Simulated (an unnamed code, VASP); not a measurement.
**One calculation of La3Be, two programs**

Contents of INCAR:

```
SYSTEM = La3Be
ALGO     = Fast           ! electronic algorithm
EDIFF    = 1E-6           ! SCF threshold, eV
ENCUT    = 520            ! plane-wave cutoff, eV
GGA      = PE             ! functional
ISIF     = 2              ! what is computed and relaxed
ISMEAR   = 1              ! smearing method
LASPH    = .TRUE.         ! aspherical terms in the spheres
LCHARG   = .FALSE.        ! write CHGCAR
LREAL    = .FALSE.        ! projectors in reciprocal space
LWAVE    = .FALSE.        ! write WAVECAR
NBANDS   = 26             ! bands
NELM     = 100            ! most SCF steps
PREC     = Accurate       ! precision mode
SIGMA    = 0.2152         ! smearing width, eV
```

File KPOINTS:

```
k-points
0
G
  7 7 7
  0 0 0
```

The input POSCAR:

```
La3Be
1.0
    4.8891460000      0.0000000000      0.0000000000
    0.0000000000      4.8891460000      0.0000000000
    0.0000000000      0.0000000000      4.8891460000
La Be
3 1
Direct
    0.0000000000      0.5000000000      0.5000000000
    0.5000000000      0.0000000000      0.5000000000
    0.5000000000      0.5000000000      0.0000000000
    0.0000000000      0.0000000000      0.0000000000
```

Input for the unnamed code:

```yaml
crystal:
  lattice:
    - [4.889146, 0.0, 0.0]
    - [0.0, 4.889146, 0.0]
    - [0.0, 0.0, 4.889146]
  atoms:
    - { symbol: La, position: [0.0, 0.5, 0.5] }
    - { symbol: La, position: [0.5, 0.0, 0.5] }
    - { symbol: La, position: [0.5, 0.5, 0.0] }
    - { symbol: Be, position: [0.0, 0.0, 0.0] }
  symmetry: { tolerance: 0.0003 }
kpoints:
  mp_grid: { grid: [7, 7, 7], shift: [0, 0, 0] }
  band_path:
    path:
      - [0.0, 0.0, 0.0]
      - [0.0, 0.5, 0.0]
      - [0.5, 0.5, 0.0]
      - [0.0, 0.0, 0.0]
      - [0.5, 0.5, 0.5]
      - [0.0, 0.5, 0.0]
      - [0.5, 0.5, 0.5]
      - [0.5, 0.5, 0.0]
    npoints: 8
magnetization:
  spin_polarized: false
scf:
  occupations: { method: methfessel_paxton, width: 0.2152 }
  lower_state_search: "off"
  max_iter: 200
hamiltonian:
  pseudopotentials: { kind: paw }
  xc: pbe
basis:
  ecutwfc: 420
  fft_grid_basis: typed
output:
  forces: true
  stress: true
  eigenvalues: true
  bader: true
  populations: true
  elf: true
  write_potential: true
  volumetric_format: npy
  dos:
    e_range: [-12, 8]
    de: 0.05
    projected: { site_lists: { Be: [Be], La: [La] } }
checkpoint:
  read: saved_state
```

Alike in both runs: task single point; functional PBE; k mesh 7 × 7 × 7; occupations methfessel-paxton of order 1, width 0.2152 eV; no spin polarisation.

```csv
,VASP,unnamed code
version,VASP 6.6.1,unnamed code
potentials or method,"VASP PAW PBE potentials, release 64 (La, Be)",PAW plane waves
plane-wave cutoff (eV),520,420
valence electrons in the cell,35,35
```

```tsv
	VASP	unnamed code	unnamed code less VASP
pressure (GPa)	-0.1	-0.1	-0.03
```

With one functional, cell and mesh, what is left measures potentials, basis and numerics.

Spin-orbit coupling is left out, which matters for the levels of La.
